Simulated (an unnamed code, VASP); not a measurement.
# Ta2NF2: VASP beside the unnamed code

```
Ta N F
1.0
     2.93753    0.00000    0.00000
    -1.46876    2.54397    0.00000
     0.00000    0.00000   35.26632
Ta N F
2 1 2
Cartesian
  0.0000 1.6960 18.3578
  1.4688 0.8480 15.6422
  0.0000 0.0000 17.0000
  0.0000 0.0000 19.8614
  0.0000 0.0000 14.1386
```

The cell was built by a generator and needn't be a form met in nature.

Alike in both runs: functional PBE; dispersion D3(BJ); k mesh 15 × 15 × 1; occupations gaussian, width 0.1 eV; no spin polarisation.

The unnamed code relaxed the structure, and its values are those at the end. VASP's run is a single point on that final structure, the one shown.

```csv
,VASP,unnamed code
version,VASP 6.6.1,unnamed code
potentials or method,"VASP PAW PBE potentials, release 64 (Ta_pv, N, F)","scalar-relativistic, plane waves, PAW"
plane-wave cutoff (eV),520,420
valence electrons in the cell,41,45
```

The unnamed code gave:

```
gap on the k mesh at the Fermi level (eV)  : none
rms of the force components (eV/Å)         : 0.000
work function, face that differs most (eV) : 4.04
```

Question: Estimate VASP's values.

Answer: gap on the k mesh at the Fermi level (eV): none; rms of the force components (eV/Å): 0.014; work function, face that differs most (eV): 4.03.

A gap of «none» marks a metal or a gap that the smearing closes. The functional is the same, so the differences come from potentials, cutoffs and numerics. The two sets of potentials don't hold the same shells in valence. The unnamed code warned: «slab_cell_height_set».

Caveats: an odd number of electrons without spin polarisation forces a metal; a magnetic or distorted state may lie lower. Spin-orbit coupling is left out, which matters for the levels of Ta.
